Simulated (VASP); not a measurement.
Given:

```yaml
crystal:
  lattice:
    - [2.82335, 0.00000, 0.00000]
    - [0.00000, 2.86570, 0.00000]
    - [0.00000, 0.00000, 4.12071]
  atoms:
    - { symbol: Ti, position: [0.00000, 0.00000, 0.00000] }
    - { symbol: Al, position: [0.50000, 0.50000, 0.50000] }
```

All values below come from PBE GGA, VASP's PBE PAW potentials (set 64) (plane waves; VASP). Numerical set-up: 480 eV cut-off, 12×12×8 Γ-centred mesh, first-order Methfessel-Paxton smearing of 0.10 eV, potentials Ti_sv Al.

**Question.** What does the run give for the energy per atom (σ→0), pressure, band gap (on the k-mesh) with the smallest direct gap where there is one?

**Answer.** 
| Quantity | Value |
|---|---|
| band gap (on the k-mesh) | none (metal, semimetal or under 0.01 eV) |
| energy per atom (σ→0) | -6.192 eV/atom |
| pressure | -2.97 GPa |

The compound is TiAl in the L1_0 structure. This cell was strained or had an atom moved on purpose. The electron count is odd and the run is not spin-polarised, which forces a metal.
